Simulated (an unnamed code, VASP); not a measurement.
# BP in two plane-wave programs, part 2 of 2

Wanted: the spread between two codes on one cell, functional and k mesh. The cell is taken from a series of runs on this material, whose earlier steps may have relaxed, scaled, displaced or heated it; both programs get it as it stands.

VASP 6.6.1 and the unnamed code, in part a development build.

So far: Starting point; VASP: G0W0 gap, PBEsol.

In doubt: GW ran without a cut-off Coulomb interaction for the vacuum, so the values of those runs are not to be relied on.

**3. The unnamed code: G0W0 gap, PBEsol**

Level of this step: the unnamed code beside VASP: G0W0 on Kohn-Sham DFT, plane waves, PBEsol (unnamed code).

The unnamed code runs on its PAW soft_1 files.

The same cell, functional and mesh now go to the unnamed code, which takes its cutoff from its data sets.

The input, input.yaml:

```yaml
crystal:
  lattice:
    - [3.1951624472, 0.0, 0.0]
    - [-1.5975812236, 2.7670918485, 0.0]
    - [0.0, 0.0, 20.0]
  atoms:
    - { symbol: B, position: [0.3333333333, 0.6666666667, 0.5] }
    - { symbol: P, position: [0.6666666667, 0.3333333333, 0.5] }
  periodic: [true, true, true]
kpoints:
  mp_grid: { grid: [6, 6, 1] }
hamiltonian:
  xc: pbesol
  pseudopotentials: { kind: paw, paw: { folder: soft_1 }, xc_functional: pbe }
scf:
  occupations: { method: fixed }
gw:
  n_empty_bands: 163
  ecut_chi: 55.0
  qp_bands: [v2, c2]
  qp_kpoints: band_edges
  screening: { model: contour_deformation }
```

On the command line:

```console
dft run input.yaml --threads 4 --pin off --max-ram 17510MiB --backend cpu --events-out ev --progress --plain --runs-dir out
```

Numbers of over 12 decimals in the logs are rounded to 6 here.

Log:

```text
Engine: dft (development build), aarch64-unknown-linux-gnu
Pseudopotentials: kind: paw
Pseudopotential: B, paw, valence charge 3, recommended cutoff 420 eV (normal), soft_1/B.paw
Pseudopotential: P, paw, valence charge 5, recommended cutoff 420 eV (normal), soft_1/P.paw
Functional definition: PBEsol
  exchange = pbesol_x
  correlation = pbesol_c
davidson cushion auto → on  (no smearing: the cushion is to keep the highest requested band from converging to the state above it; pin scf.eigensolver.cushion to override)
Crystal: 2 atoms, lattice volume = 176.826 Å³
Basis set: ecut = 420 eV, 3499 PW (Γ)
Bands: 8, of which v1, the nominal top of the filled ones, is band 4 counted from 1 (3 counted from 0)
Symmetry: 12 space group operations
Space group: P-6m2 (ITA 187), of the structure as read, at distance tolerance 5.6e-5 Å
k-points: 7 of 36 (time reversal used)
Non-local potential: B, projectors of the file, l = 0: 2, l = 1: 2, l = 2: 1
Non-local potential: P, projectors of the file, l = 0: 2, l = 1: 2, l = 2: 1
PAW form: soft (Blöchl's): semilocal exchange-correlation on the pseudo side does not see the compensation charge
PAW frozen core: B, regenerated for the run's functional, and the local potential with it (the file was generated under x = pbe(κ = 0.804, μ = 0.219515), c = pbe(β = 0.066725))
PAW frozen core: P, regenerated for the run's functional, and the local potential with it (the file was generated under x = pbe(κ = 0.804, μ = 0.219515), c = pbe(β = 0.066725))
PAW one-centre angular grid: B, 110 points (default); XC on 64 Gauss nodes
PAW one-centre angular grid: P, 110 points (default); XC on 64 Gauss nodes
Initial density: superposition of atomic densities (neutral atoms: chi_scale 0, normalization atom)
Initial wavefunctions: pseudopotential atomic-orbital guess
Functional: x = pbesol(κ = 0.804, μ = 0.123457), c = pbesol(β = 0.046)
iter 1 solved again at ethr=2.87e-2 eV; its pass at ethr=1.00e-1 eV (dr2=2.30e0 eV) is discarded
SCF iter   1: F=—  HF=-893.434450 eV  |F-HF|=—  |Δ(HF+E_count)|=         —  Δρ=3.33e-2  dr2=2.32e0  ethr=2.87e-2  ⟨swp⟩=2.0  Hψ=380  notcnv=0
PPCG with updated residuals makes no iteration of this SCF: the run types basis.precision: f64, or is of a kind whose eigensolves stay in double precision
preconditioner: auto → none  [insulator: Δε(μ)=0.021 eV  Ē_g=12.105 eV  n_scr=10 (ndim 8)  ℏωp=7.9 eV  f_vac=0.735  ε∞_Penn≈1.4]
iter 2 solved again at ethr=2.57e-3 eV; its pass at ethr=2.87e-2 eV (dr2=2.05e-1 eV) is discarded
SCF iter   2: F=—  HF=-892.676906 eV  |F-HF|=—  |Δ(HF+E_count)|=   7.58e-1  Δρ=1.21e-2  dr2=2.13e-1  ethr=2.57e-3  ⟨swp⟩=4.0  Hψ=319  notcnv=0  defer=6
SCF iter   3: F=—  HF=-892.615906 eV  |F-HF|=—  |Δ(HF+E_count)|=   6.10e-2  Δρ=4.69e-3  dr2=2.16e-2  ethr=2.57e-3  ⟨swp⟩=2.7  Hψ=146  notcnv=0  defer=1
SCF iter   4: F=—  HF=-892.611650 eV  |F-HF|=—  |Δ(HF+E_count)|=   4.26e-3  Δρ=9.33e-4  dr2=7.73e-4  ethr=2.70e-4  ⟨swp⟩=3.1  Hψ=156  notcnv=0  defer=4
SCF iter   5: F=—  HF=-892.611679 eV  |F-HF|=—  |Δ(HF+E_count)|=   2.89e-5  Δρ=1.29e-4  dr2=3.25e-5  ethr=9.66e-6  ⟨swp⟩=4.6  Hψ=200  notcnv=0  defer=5
SCF iter   6: F=—  HF=-892.611669 eV  |F-HF|=—  |Δ(HF+E_count)|=   9.95e-6  Δρ=2.43e-5  dr2=1.02e-6  ethr=4.06e-7  ⟨swp⟩=4.3  Hψ=196  notcnv=0  defer=4
SCF iter   7: F=-892.611669 eV  HF=-892.611669 eV  |F-HF|=5.87e-8  |Δ(HF+E_count)|=   4.38e-8  Δρ=6.24e-6  dr2=8.77e-8  ethr=1.28e-8  ⟨swp⟩=4.3  Hψ=200  notcnv=0  defer=4
SCF 1 converged in 7 iterations: F = -892.611669 eV  dr2 = 8.77e-8
  greatest PAW one-centre occupation: 0.765 electrons in one spin orbital (limit 2), on the P atom at site 1 (counted from 0), in its partial waves of l = 0
NSCF: frozen V_eff on 1 k-points
NSCF: frozen V_eff on 1 k-points
[...]
G₀W₀ screening: q 1/7
[... further progress lines ...]
SCF converged after 7 iterations
Free energy (F): -892.611669 eV
Harris-Foulkes:  -892.611669 eV  (|F-HF|=5.87e-8)
Internal energy: -892.611669 eV  (E = F + TS)
E sigma→0 (E₀):  -892.611669 eV
Fermi energy:    -3.278889 eV
--- Per-component energies (eV) ---
  E_band       = -74.734170
  E_kinetic    = 117.907521
  E_local      = -1862.425001  (includes V_loc(G=0)·N_el)
  E_nonlocal   = 40.941280
  E_hartree    = 868.879817
  E_xc         = -104.111236
  E_vxc        = -98.579963  (∫ρ·V_xc dr)
  E_paw        = -618.353697  (= ΣΔE_a)
  E_vpaw       = -10.343059  (= ΣTr[D̂ρ^β])
  E_aug_tail   = 0.000006  (compensation charges beyond the density's cutoff)
  E_ewald      = 664.488833
  E_core_change = 0.060807  (= ΣΔE_core)
  E_smearing   = -0.000000  (= −TS)
  E_closure    = 0.000000  (closes the sum)
  Σ components = -892.611669   (vs F -892.611669, Δ=0.00e0)
--- Band table (eV; the first three rows and the last of 7) ---
  k-point 0: bands = ["-17.0516", "-7.5289", "-4.9242", "-4.9242", "0.5164", "1.3686", "1.3686", "1.6839"]
  k-point 1: bands = ["-16.6266", "-7.0660", "-6.7332", "-5.6163", "0.6704", "1.1157", "2.2153", "2.4679"]
  k-point 2: bands = ["-15.4170", "-9.7676", "-6.5770", "-5.7401", "-0.1300", "0.2427", "2.6064", "3.8184"]
  k-point 6: bands = ["-13.5511", "-11.2106", "-9.6692", "-3.2789", "-2.4449", "2.9838", "4.0580", "5.1170"]
fft plans: ranked — 6 lengths (probe disabled); 3 noted on the structural route
--- G₀W₀: contour deformation, n_omega = 16, frequency_scale = 25.0000 eV, 36 q-points, 163 empty bands' worth ---
  ε⁻¹(q→0, 0) head = 0.175991
  undamped window: 0.6672 to 2.1504 eV across q-mesh
  static-remainder magnitude (band-truncation diagnostic): 0.0000 eV
  gw.qp_kpoints: band_edges: 5 of 7 stored k-points solved, in 1 pass; an edge of the gap read off the rows below is read off those points alone
    valence top: of the k-points left out ik 5 came nearest to being solved in a further pass, in band 4 (counted from 1, as in the quasiparticle table): it holds the edge there only if its correction is more favourable than any solved in that band by at least 1.278 eV; those differ by 0.000 eV
    conduction bottom: of the k-points left out ik 5 came nearest to being solved in a further pass, in band 5 (counted from 1, as in the quasiparticle table): it holds the edge there only if its correction is more favourable than any solved in that band by at least 1.160 eV; those differ by 0.015 eV
    ik  band        ε_KS         Σx   Σc(E_QP)       V_xc       Z   E_QP_lin       E_QP  E_QP is
     0     3  beyond_window: the residue of the level at -3.2789 eV is asked at E = -4.9242 eV, beyond the undamped window of 0.6672 eV
     0     4  beyond_window: the residue of the level at -3.2789 eV is asked at E = -4.9242 eV, beyond the undamped window of 0.6672 eV
     0     5  beyond_window: the residue of the level at -1.8690 eV is asked at E = 0.5164 eV, beyond the undamped window of 2.0009 eV
     0     6  beyond_window: the residue of the level at 0.5164 eV is asked at E = 1.3686 eV, beyond the undamped window of 0.6672 eV
     1     3  beyond_window: the residue of the level at -5.6163 eV is asked at E = -6.7332 eV, beyond the undamped window of 0.6672 eV
     1     4  beyond_window: the residue of the level at -4.5570 eV is asked at E = -5.6163 eV, beyond the undamped window of 0.6672 eV
     1     5  beyond_window: the residue of the level at -1.8690 eV is asked at E = 0.6704 eV, beyond the undamped window of 2.1504 eV
     1     6  beyond_window: the residue of the level at -1.8690 eV is asked at E = 1.1157 eV, beyond the undamped window of 2.1504 eV
     2     3  beyond_window: the residue of the level at -5.7401 eV is asked at E = -6.5770 eV, beyond the undamped window of 0.6672 eV
     2     4  beyond_window: the residue of the level at -4.5570 eV is asked at E = -5.7401 eV, beyond the undamped window of 1.1279 eV
     2     5  beyond_window: the residue of the level at -1.8690 eV is asked at E = -0.1300 eV, beyond the undamped window of 1.6074 eV
     2     6  beyond_window: the residue of the level at -1.8690 eV is asked at E = 0.2427 eV, beyond the undamped window of 1.6074 eV
     3     3  beyond_window: the residue of the level at -4.3702 eV is asked at E = -6.9502 eV, beyond the undamped window of 0.6672 eV
     3     4  beyond_window: the residue of the level at -3.2789 eV is asked at E = -4.4702 eV, beyond the undamped window of 1.1279 eV
     3     5     -1.8690    -7.1581    -3.2899   -10.9393  0.6409    -1.3373    -1.3777  root
     3     6  beyond_window: the residue of the level at -1.8690 eV is asked at E = -0.4575 eV, beyond the undamped window of 0.6672 eV
     6     3  beyond_window: the residue of the level at -3.2789 eV is asked at E = -9.6692 eV, beyond the undamped window of 0.6672 eV
     6     4     -3.2789   -13.6984     0.6813   -12.7533  0.6369    -3.5512    -3.5427  root
     6     5     -2.4449    -7.5298    -3.0291   -11.0651  0.6393    -1.8971    -1.9387  root
     6     6  beyond_window: the residue of the level at -2.4449 eV is asked at E = 2.9838 eV, beyond the undamped window of 0.6672 eV
```

Wall time 21 s (4 threads of Arm Neoverse V1, shared host); peak memory 0.88 GiB.

**4. Differences**

Known differences besides the potentials themselves: fixed occupations in the unnamed code, narrow Gaussian smearing in VASP; the cutoff is 420 eV in the unnamed code and 340 eV in VASP; the unnamed code makes its cores anew for this functional, VASP keeps those of its PBE data sets; VASP leaves aspherical gradient terms in its spheres out (LASPH is not set), the unnamed code keeps them; the unnamed code integrates over frequency by contour deformation, VASP on a grid of NOMEGA points; the unnamed code's G0W0 levels solve the quasiparticle equation, VASP's are linearised. Total energies have different zeros and are not compared.

Compared:

| quantity | unnamed code | VASP | difference |
| --- | --- | --- | --- |
| G0W0 gap on the mesh (eV) | 1.60 | 1.63 | -0.02 |
| Kohn-Sham gap under it (eV) | 0.83 | 0.83 | 0.00 |

Where the cell holds vacuum, a pressure given here is an average over it and none of the material.

**5. Summary of results**

| Property | Result |
| --- | --- |
| difference in G0W0 gap on the mesh (G0W0 gap, PBEsol) | -0.024 eV |

The difference in G0W0 gap on the mesh is -0.024 eV (G0W0 gap, PBEsol). How closely two codes agree says nothing of how well the functional describes the real material.

[Lines on the potential files, build, host, timing and source positions are cut from VASP's logs without a mark.]

[Logs are printed without paths, hosts, clocks, repeated set-up lines and the standing remarks that a program may print on its own settings, such as how far it seeks lower states.]

[Hosts, paths, dates, database ids (printed as entryN), source tags and the programs' standing remarks are cut or masked in the printed files.]

[VASP runs that did not converge can be left out without a line of their own.]
